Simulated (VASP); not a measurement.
All values below come from PBEsol GGA, VASP's PBE PAW potentials (set 64) (plane waves; VASP).

A VASP calculation is set up with these files.

File KPOINTS:
```
Automatic mesh
0
Gamma
13 13 13
0 0 0
```

### INCAR
```
! general
SYSTEM   =  Ba
PREC     =  Accurate
ENCUT    =  500   ! plane-wave cut-off (eV)
LREAL    =  .FALSE.   ! projection in real space or not
LASPH    =  .TRUE.   ! aspherical one-centre terms

! electronic loop
EDIFF    =  1E-6   ! SCF stop (eV)
NELM     =  100   ! most electronic steps
ALGO     =  Normal
LMAXMIX  =  4

! smearing
ISMEAR   =  1   ! Methfessel-Paxton
SIGMA    =  0.1   ! width (eV)

! functional
GGA      =  PS   ! PBEsol

! ions
IBRION   =  2
NSW      =  40   ! most ionic steps
ISIF     =  3   ! ions, shape and volume
EDIFFG   =  -0.02   ! ionic stop
PSTRESS  =  200

! output
LWAVE    =  .FALSE.
LCHARG   =  .FALSE.
```

### POSCAR
```
Ba
1
   -1.9202462012     1.9202462012     1.9202462012
    1.9202462012    -1.9202462012     1.9202462012
    1.9202462012     1.9202462012    -1.9202462012
Ba
1
Direct
  1.0000000000   1.0000000000   1.0000000000
```

POTCAR, in this order: Ba_sv (PBE.64 set). Program: vasp_std.

The resulting files:

OUTCAR:
```
 ion  position               nearest neighbor table
   1  0.000  0.000  0.000-
  LATTYP: Found a body centered cubic cell.
 ALAT       =     3.8404924024
 Subroutine PRICEL returns:
 Original cell was already a primitive cell.
 Subroutine GETGRP returns: Found 48 space group operations
The static configuration has the point symmetry O_h .
The dynamic configuration has the point symmetry O_h .
 Subroutine INISYM returns: Found 48 space group operations
 Subroutine IBZKPT returns following result:
 Found     84 irreducible k-points:

 Following reciprocal coordinates:
            Coordinates               Weight
  0.000000  0.000000  0.000000      1.000000
  0.076923  0.000000  0.000000     12.000000
  0.153846  0.000000  0.000000     12.000000
  0.230769  0.000000  0.000000     12.000000
  0.307692  0.000000  0.000000     12.000000
  0.384615  0.000000  0.000000     12.000000
  0.461538  0.000000  0.000000     12.000000
  0.076923  0.076923  0.000000     24.000000
  0.153846  0.076923 -0.000000     48.000000
  0.230769  0.076923  0.000000     48.000000
...
```

### OSZICAR
```
       N       E                     dE             d eps       ncg     rms          rms(c)
DAV:   1     0.445139016108E+02    0.44514E+02   -0.51199E+03  1528   0.986E+02
DAV:   2    -0.250263334205E+00   -0.44764E+02   -0.43826E+02  2022   0.158E+02
DAV:   3    -0.121515756723E+01   -0.96489E+00   -0.94484E+00  1871   0.239E+01
DAV:   4    -0.122604587812E+01   -0.10888E-01   -0.10880E-01  2110   0.225E+00
DAV:   5    -0.122617667845E+01   -0.13080E-03   -0.13078E-03  1914   0.161E-01    0.812E+00
DAV:   6    -0.108709615582E+01    0.13908E+00   -0.15290E-01  1807   0.302E+00    0.428E+00
DAV:   7    -0.103861784179E+01    0.48478E-01   -0.15154E-01  2123   0.291E+00    0.362E-01
DAV:   8    -0.103828932027E+01    0.32852E-03   -0.26804E-03  2034   0.434E-01    0.590E-02
DAV:   9    -0.103824845364E+01    0.40867E-04   -0.94528E-05  1734   0.746E-02    0.172E-02
DAV:  10    -0.103824264641E+01    0.58072E-05   -0.43567E-06  2048   0.231E-02    0.923E-04
DAV:  11    -0.103824267134E+01   -0.24921E-07   -0.50672E-08   882   0.160E-03
   1 F= 0.24972517E+01 E0= 0.24974744E+01  d E =0.249725E+01
       N       E                     dE             d eps       ncg     rms          rms(c)
DAV:   1    -0.105499330272E+01   -0.16751E-01   -0.33260E-02  1520   0.150E+00    0.226E-01
DAV:   2    -0.105401790955E+01    0.97539E-03   -0.17837E-03  1569   0.394E-01    0.862E-02
DAV:   3    -0.105376180321E+01    0.25611E-03   -0.12438E-03  1981   0.256E-01    0.338E-02
DAV:   4    -0.105376985262E+01   -0.80494E-05   -0.16168E-05  1574   0.361E-02    0.175E-02
DAV:   5    -0.105377609086E+01   -0.62382E-05   -0.82637E-06  2136   0.169E-02    0.408E-03
DAV:   6    -0.105377591307E+01    0.17779E-06   -0.12500E-07   797   0.353E-03
   2 F= 0.24972069E+01 E0= 0.24974381E+01  d E =-.448210E-04
```

**OUTCAR**
```
------------------------ aborting loop because EDIFF is reached ----------------------------------------
  FORCE on cell =-STRESS in cart. coord.  units (eV):
  Direction    XX          YY          ZZ          XY          YZ          ZX
  --------------------------------------------------------------------------------------
  Total        3.5407821      3.5407821      3.5407821     -0.0000000     -0.0000000     -0.0000000
  in kB      199.4254747    199.4254747    199.4254747     -0.0000000     -0.0000000     -0.0000000
  external PRESSURE =      -0.5745253 kB  Pullay stress =     200.0000000 kB
  volume of cell :       28.45
      direct lattice vectors                 reciprocal lattice vectors
    -1.923046211  1.923046211  1.923046211     0.000000000  0.260004152  0.260004152
     1.923046211 -1.923046211  1.923046211     0.260004152  0.000000000  0.260004152
     1.923046211  1.923046211 -1.923046211     0.260004152  0.260004152  0.000000000
 POSITION                                       TOTAL-FORCE (eV/Angst)
 -----------------------------------------------------------------------------------
      1.92305      1.92305      1.92305         0.000000     -0.000000      0.000000
 -----------------------------------------------------------------------------------
    total drift:                               -0.000000     -0.000000      0.000000
  FREE ENERGIE OF THE ION-ELECTRON SYSTEM (eV)
  ---------------------------------------------------
  free  energy   TOTEN  =        -1.0537759131 eV

  energy  without entropy=       -1.0530823146  energy(sigma->0) =       -1.05354471
  enthalpy is  TOTEN    =         2.4972068651 eV   P V=        3.5509827782

 reached required accuracy - stopping structural energy minimisation
```
(Selected blocks of OUTCAR.)

### CONTCAR
```
Ba
   1.00000000000000
    -1.9230462108900892    1.9230462108900890    1.9230462108900890
     1.9230462108900892   -1.9230462108900890    1.9230462108900890
     1.9230462108900892    1.9230462108900890   -1.9230462108900890
  Ba
     1
Direct
     1.0000000000000000    1.0000000000000000    1.0000000000000000
```

### OUTCAR
```
 val. band max:        5.4372008581   @ k =   0.3077   0.3077   0.0769

 cond. band min:       5.4554940769   @ k =   0.1538   0.0769   0.0769


 Fermi energy:         5.4401899725

 k-point     1 :       0.0000    0.0000    0.0000
  band No.  band energies     occupation
      1     -23.4755      2.00000
      2      -6.3935      2.00000
      3      -6.3935      2.00000
      4      -6.3935      2.00000
      5       3.6134      2.00000
      6       7.8412      0.00000
      7       7.8412      0.00000
      8       7.8412      0.00000
      9      10.7613      0.00000

 k-point     2 :       0.0769    0.0000    0.0000
  band No.  band energies     occupation
      1     -23.4308      2.00000
      2      -6.6845      2.00000
      3      -6.4726      2.00000
      4      -6.4007      2.00000
      5       3.9413      2.00000
      6       7.5988      0.00000
      7       7.7593      0.00000
      8       8.1461      0.00000
      9      10.2686      0.00000

 k-point     3 :       0.1538    0.0000    0.0000
  band No.  band energies     occupation
      1     -23.3039      2.00000
      2      -7.4171      2.00000
      3      -6.6823      2.00000
      4      -6.4210      2.00000
      5       4.6214      2.00000
      6       7.0370     -0.00000
      7       7.5196      0.00000
      8       9.0303      0.00000
      9       9.9413      0.00000

 k-point     4 :       0.2308    0.0000    0.0000
  band No.  band energies     occupation
      1     -23.1165      2.00000
      2      -8.3245      2.00000
      3      -6.9574      2.00000
      4      -6.4502      2.00000
      5       4.7888      2.00000
      6       6.4115     -0.00000
      7       7.8269      0.00000
      8      10.3244      0.00000
      9      10.4183      0.00000

 k-point     5 :       0.3077    0.0000    0.0000
  band No.  band energies     occupation
      1     -22.9054      2.00000
      2      -9.1870      2.00000
      3      -7.2272      2.00000
...
```

Unless said otherwise, spin-orbit coupling is left out, though it shifts the bands of the heavy elements here.

The compound is Ba in the bcc structure. This run relaxes it under an external pressure of 20 GPa, where real barium has already left bcc for other phases, so the compressed cell is hypothetical. Symmetry was kept, so distortions that lower it aren't found.
